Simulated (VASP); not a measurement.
All values below come from LDA (Ceperley-Alder, Perdew-Zunger), VASP's LDA PAW potentials (set 64) (plane waves; VASP).

Input for VASP

### KPOINTS
```
Automatic mesh
0
gamma
 11 11 11
```

INCAR:
```
SYSTEM = Sb
PREC = Accurate; ENCUT = 500; LREAL = F
LASPH = T
EDIFF = 1E-6; NELM = 100; ALGO = Normal
LMAXMIX = 4
ISMEAR = 1; SIGMA = 0.1
IBRION = 2; NSW = 40; ISIF = 3
EDIFFG = -0.02; PSTRESS = 300
LWAVE = F; LCHARG = F
```

File POSCAR:
```
Sb
1.0
  3.5238111067  -2.0095634556  -0.0551379793
  3.5238111067   2.0095634556  -0.0551379793
  2.4294804374   0.0000000000   3.2490349453
Sb
2
Cart
  2.3714608771   0.0000000000   0.7854134757
  7.1056417737   0.0000000000   2.3533455110
```

POTCAR, in this order: Sb (LDA.64 set). Program: vasp_std.

What VASP printed:

File OSZICAR:
```
       N       E                     dE             d eps       ncg     rms          rms(c)
DAV:   1     0.411346737918E+02    0.41135E+02   -0.37222E+03  2628   0.873E+02
DAV:   2    -0.759397246344E+01   -0.48729E+02   -0.47922E+02  3765   0.134E+02
DAV:   3    -0.910110999405E+01   -0.15071E+01   -0.14674E+01  3103   0.291E+01
DAV:   4    -0.911625471678E+01   -0.15145E-01   -0.15121E-01  3496   0.309E+00
DAV:   5    -0.911635009472E+01   -0.95378E-04   -0.95365E-04  3280   0.227E-01    0.448E+00
DAV:   6    -0.908809562626E+01    0.28254E-01   -0.61640E-03  2911   0.511E-01    0.274E+00
DAV:   7    -0.907336666015E+01    0.14729E-01   -0.12323E-02  2690   0.733E-01    0.519E-02
DAV:   8    -0.907327275119E+01    0.93909E-04   -0.41449E-04  2959   0.153E-01    0.184E-02
DAV:   9    -0.907327453159E+01   -0.17804E-05   -0.10085E-05  3606   0.258E-02    0.862E-03
DAV:  10    -0.907327461932E+01   -0.87731E-07   -0.71588E-07  1673   0.620E-03
   1 F= -.35639042E+00 E0= -.35640313E+00  d E =-.356390E+00
       N       E                     dE             d eps       ncg     rms          rms(c)
DAV:   1    -0.725776659922E+01    0.18155E+01   -0.17059E+01  3024   0.264E+01    0.484E+00
DAV:   2    -0.690739269432E+01    0.35037E+00   -0.31000E-01  2969   0.445E+00    0.248E+00
DAV:   3    -0.671661564220E+01    0.19078E+00   -0.27060E-01  2882   0.307E+00    0.725E-01
DAV:   4    -0.671524631005E+01    0.13693E-02   -0.43076E-03  3076   0.592E-01    0.273E-01
DAV:   5    -0.671470474147E+01    0.54157E-03   -0.35653E-04  3084   0.124E-01    0.955E-03
DAV:   6    -0.671469666540E+01    0.80761E-05   -0.68360E-06  3149   0.249E-02    0.164E-02
DAV:   7    -0.671469631338E+01    0.35203E-06   -0.87042E-08  1618   0.298E-03
   2 F= 0.28647636E+00 E0= 0.28637374E+00  d E =0.642867E+00
       N       E                     dE             d eps       ncg     rms          rms(c)
DAV:   1    -0.896760055455E+01   -0.22529E+01   -0.83141E+00  2943   0.171E+01    0.320E+00
DAV:   2    -0.878871807171E+01    0.17888E+00   -0.17905E-01  2831   0.355E+00    0.182E+00
DAV:   3    -0.868733100284E+01    0.10139E+00   -0.16529E-01  2828   0.231E+00    0.458E-01
DAV:   4    -0.868725320013E+01    0.77803E-04   -0.19347E-03  2911   0.397E-01    0.342E-01
DAV:   5    -0.868678144003E+01    0.47176E-03   -0.13942E-04  2797   0.106E-01    0.530E-02
DAV:   6    -0.868677398990E+01    0.74501E-05   -0.32079E-06  3106   0.180E-02    0.163E-02
DAV:   7    -0.868677377002E+01    0.21988E-06   -0.20699E-07  1445   0.373E-03
   3 F= -.44302404E+00 E0= -.44300902E+00  d E =-.866336E-01
       N       E                     dE             d eps       ncg     rms          rms(c)
DAV:   1    -0.866869888366E+01    0.18075E-01   -0.16922E-03  2882   0.246E-01    0.450E-02
DAV:   2    -0.866866145012E+01    0.37434E-04   -0.33319E-05  2781   0.470E-02    0.247E-02
DAV:   3    -0.866864119295E+01    0.20257E-04   -0.33367E-05  2800   0.328E-02    0.680E-03
DAV:   4    -0.866864116072E+01    0.32230E-07   -0.34312E-07  1401   0.564E-03
   4 F= -.44320256E+00 E0= -.44316534E+00  d E =-.868121E-01
       N       E                     dE             d eps       ncg     rms          rms(c)
DAV:   1    -0.865901488298E+01    0.96263E-02   -0.46698E-04  2866   0.130E-01    0.237E-02
DAV:   2    -0.865900453410E+01    0.10349E-04   -0.91973E-06  2778   0.246E-02    0.130E-02
DAV:   3    -0.865899896345E+01    0.55706E-05   -0.93637E-06  2810   0.174E-02    0.362E-03
DAV:   4    -0.865899895397E+01    0.94806E-08   -0.95809E-08  1350   0.298E-03
   5 F= -.44319602E+00 E0= -.44314653E+00  d E =-.868056E-01
       N       E                     dE             d eps       ncg     rms          rms(c)
DAV:   1    -0.867714940410E+01   -0.18150E-01   -0.51025E-03  3157   0.428E-01    0.477E-02
DAV:   2    -0.867712462747E+01    0.24777E-04   -0.12139E-04  2938   0.930E-02    0.264E-02
DAV:   3    -0.867710451600E+01    0.20111E-04   -0.33771E-05  2944   0.343E-02    0.753E-03
DAV:   4    -0.867710447603E+01    0.39961E-07   -0.45988E-07  1759   0.637E-03
   6 F= -.44335536E+00 E0= -.44334309E+00  d E =-.159344E-03
       N       E                     dE             d eps       ncg     rms          rms(c)
DAV:   1    -0.867684361625E+01    0.26090E-03   -0.12239E-06  2007   0.695E-03    0.575E-04
DAV:   2    -0.867684361521E+01    0.10373E-08   -0.55070E-08  1350   0.215E-03
   7 F= -.44335542E+00 E0= -.44334262E+00  d E =-.159403E-03
       N       E                     dE             d eps       ncg     rms          rms(c)
DAV:   1    -0.867413547715E+01    0.27081E-02   -0.11378E-03  3115   0.200E-01    0.133E-02
DAV:   2    -0.867413649128E+01   -0.10141E-05   -0.27120E-05  2886   0.438E-02    0.775E-03
DAV:   3    -0.867413547607E+01    0.10152E-05   -0.17020E-06  2747   0.872E-03    0.150E-03
DAV:   4    -0.867413547236E+01    0.37128E-08   -0.49427E-08  1368   0.201E-03
   8 F= -.44346169E+00 E0= -.44344917E+00  d E =-.106269E-03
       N       E                     dE             d eps       ncg     rms          rms(c)
DAV:   1    -0.866579447481E+01    0.83410E-02   -0.10256E-02  3138   0.601E-01    0.400E-02
DAV:   2    -0.866580332664E+01   -0.88518E-05   -0.24490E-04  2873   0.132E-01    0.233E-02
DAV:   3    -0.866579417305E+01    0.91536E-05   -0.16129E-05  3249   0.266E-02    0.500E-03
DAV:   4    -0.866579414349E+01    0.29559E-07   -0.29885E-07  1607   0.508E-03
   9 F= -.44362548E+00 E0= -.44359282E+00  d E =-.270057E-03
```

File OUTCAR:
```
------------------------ aborting loop because EDIFF is reached ----------------------------------------
  FORCE on cell =-STRESS in cart. coord.  units (eV):
  Direction    XX          YY          ZZ          XY          YZ          ZX
  --------------------------------------------------------------------------------------
  Total        8.2031938      8.1881178      8.1898624      0.0000000      0.0000000      0.0048999
  in kB      299.3076687    298.7575948    298.8212496      0.0000000      0.0000000      0.1787803
  external PRESSURE =      -1.0378290 kB  Pullay stress =     300.0000000 kB
  volume of cell :       43.91
      direct lattice vectors                 reciprocal lattice vectors
     3.472569533 -1.965180905 -0.045127616     0.142588383 -0.254429503 -0.107515625
     3.472569533  1.965180905 -0.045127616     0.142588383  0.254429503 -0.107515625
     2.402396885 -0.000000000  3.186084715     0.004039236  0.000000000  0.310819153
 POSITION                                       TOTAL-FORCE (eV/Angst)
 -----------------------------------------------------------------------------------
      2.33631     -0.00000      0.77377         0.006036     -0.000000      0.001999
      7.01123     -0.00000      2.32206        -0.006036      0.000000     -0.001999
 -----------------------------------------------------------------------------------
    total drift:                                0.000000     -0.000000      0.000000
  FREE ENERGIE OF THE ION-ELECTRON SYSTEM (eV)
  ---------------------------------------------------
  free  energy   TOTEN  =        -8.6657941435 eV

  energy  without entropy=       -8.6656961670  energy(sigma->0) =       -8.66576148
  enthalpy is  TOTEN    =        -0.4436254756 eV   P V=        8.2221686679

 reached required accuracy - stopping structural energy minimisation
```
(Selected blocks of OUTCAR.)

**CONTCAR**
```
Sb
   1.00000000000000
     3.4725695328990667   -1.9651809049633466   -0.0451276160100717
     3.4725695328990667    1.9651809049633466   -0.0451276160100717
     2.4023968848523838   -0.0000000000000000    3.1860847148536209
  Sb
     2
Direct
     0.2499380623253473    0.2499380623253473    0.2499380616713744
     0.7500619376746526    0.7500619376746526    0.7500619383286254
```

Energy and stress use the plane-wave basis of the starting cell.

The material is Sb, in a cell derived from its A7 structure. Under this pressure the atoms sit almost exactly at 1/4 and 3/4 of the cell diagonal, so the A7 distortion into short and long bonds is practically gone and the structure is close to simple cubic. Real antimony takes other phases at such pressures, so this cell is hypothetical there. This run relaxes it under an external pressure of 30 GPa. Symmetry was kept, so distortions that lower it aren't found.
